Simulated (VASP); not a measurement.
Level of theory: PBEsol GGA, VASP's PBE PAW potentials (set 64) (plane waves; VASP).

Input for VASP

**INCAR**
```
SYSTEM = ZnCl2
PREC = Accurate
ENCUT = 400
EDIFF = 1E-7
NELM = 100
ALGO = Normal
LREAL = .FALSE.
LASPH = .TRUE.
ISMEAR = -5
GGA = PS
LMAXMIX = 4
LWAVE = .FALSE.
LCHARG = .TRUE.
LORBIT = 11
NEDOS = 601
ISIF = 2
LEFG = .TRUE.
```

**KPOINTS**
```
kpoints
0
gamma
 6 6 6
0 0 0
```

File POSCAR:
```
ZnCl2
1
   -2.7883666354     2.7883666354     4.9295341838
    2.7883666354    -2.7883666354     4.9295341838
    2.7883666354     2.7883666354    -4.9295341838
Zn Cl
2 4
Direct
  0.7500000000   0.2500000000   0.5000000000
  0.0000000000   0.0000000000   0.0000000000
  0.1072077566   0.1250000000   0.4822077566
  0.8750000000   0.3572077566   0.9822077566
  0.6427922434   0.6250000000   0.5177922434
  0.3750000000   0.8927922434   0.0177922434
```

POTCAR, in this order: Zn Cl (PBE.64 set). Program: vasp_std.

Output of the run:

### OSZICAR
```
       N       E                     dE             d eps       ncg     rms          rms(c)
DAV:   1     0.411117080370E+03    0.41112E+03   -0.20768E+04  1860   0.145E+03
DAV:   2     0.294524338089E+02   -0.38166E+03   -0.37231E+03  2268   0.351E+02
DAV:   3    -0.175552794327E+02   -0.47008E+02   -0.46839E+02  2182   0.132E+02
DAV:   4    -0.187780942307E+02   -0.12228E+01   -0.12206E+01  2203   0.246E+01
DAV:   5    -0.188040736999E+02   -0.25979E-01   -0.25976E-01  2240   0.351E+00    0.111E+01
DAV:   6    -0.178686378479E+02    0.93544E+00   -0.17751E+00  3108   0.526E+01    0.854E+00
DAV:   7    -0.178848965131E+02   -0.16259E-01   -0.22670E+00  2333   0.902E+00    0.344E+00
DAV:   8    -0.178617526814E+02    0.23144E-01   -0.34972E-01  2596   0.101E+01    0.110E+00
DAV:   9    -0.178592683603E+02    0.24843E-02   -0.54953E-02  2429   0.631E+00    0.239E-01
DAV:  10    -0.178598452428E+02   -0.57688E-03   -0.86172E-03  2250   0.120E+00    0.888E-02
DAV:  11    -0.178601257835E+02   -0.28054E-03   -0.12562E-03  2916   0.344E-01    0.652E-02
DAV:  12    -0.178602279123E+02   -0.10213E-03   -0.43068E-04  2560   0.298E-01    0.409E-02
DAV:  13    -0.178602161940E+02    0.11718E-04   -0.11348E-04  2902   0.190E-01    0.158E-02
DAV:  14    -0.178602195883E+02   -0.33943E-05   -0.20233E-05  2357   0.357E-02    0.176E-02
DAV:  15    -0.178602171320E+02    0.24563E-05   -0.10796E-05  2937   0.586E-02    0.587E-03
DAV:  16    -0.178602172155E+02   -0.83528E-07   -0.21080E-06  2611   0.129E-02    0.159E-03
DAV:  17    -0.178602172874E+02   -0.71905E-07   -0.24189E-07  1668   0.313E-03
   1 F= -.17860217E+02 E0= -.17860217E+02  d E =0.000000E+00
```

OUTCAR:
```
------------------------ aborting loop because EDIFF is reached ----------------------------------------
  FORCE on cell =-STRESS in cart. coord.  units (eV):
  Direction    XX          YY          ZZ          XY          YZ          ZX
  --------------------------------------------------------------------------------------
  Total       -0.1059087     -0.1059087      0.0182792      0.0000000     -0.0000000      0.0000000
  in kB       -1.1068193     -1.1068193      0.1910302      0.0000000     -0.0000000      0.0000000
  external PRESSURE =      -0.6742028 kB  Pullay stress =       0.0000000 kB
  volume of cell :      153.31
      direct lattice vectors                 reciprocal lattice vectors
    -2.788366635  2.788366635  4.929534184     0.000000000  0.179316448  0.101429462
     2.788366635 -2.788366635  4.929534184     0.179316448  0.000000000  0.101429462
     2.788366635  2.788366635 -4.929534184     0.179316448  0.179316448  0.000000000
  FREE ENERGIE OF THE ION-ELECTRON SYSTEM (eV)
  ---------------------------------------------------
  free  energy   TOTEN  =       -17.8602172874 eV

  energy  without entropy=      -17.8602172874  energy(sigma->0) =      -17.86021729

 total charge

# of ion       s       p       d       tot
------------------------------------------
    1        0.477   0.458   9.846  10.781
    2        0.477   0.458   9.846  10.781
    3        1.587   3.504   0.000   5.091
    4        1.587   3.504   0.000   5.091
    5        1.587   3.504   0.000   5.091
    6        1.587   3.504   0.000   5.091
--------------------------------------------------
tot          7.303  14.932  19.691  41.926

 Electric field gradients after diagonalization (V/A^2)
 (convention: |V_zz| > |V_xx| > |V_yy|)
----------------------------------------------------------------------
 ion       V_xx      V_yy      V_zz     asymmetry (V_yy - V_xx)/ V_zz
----------------------------------------------------------------------
   1      -3.567    -3.548     7.115       0.003
   2      -3.567    -3.548     7.115       0.003
   3     115.853    10.072  -125.925       0.840
   4     115.853    10.072  -125.925       0.840
   5     115.853    10.071  -125.924       0.840
   6     115.853    10.071  -125.924       0.840
```
(Selected blocks of OUTCAR.)

The structure comes from a computed database's ZnCl2 entry (I-42d); how it stands against other phases isn't given here. It was relaxed first.
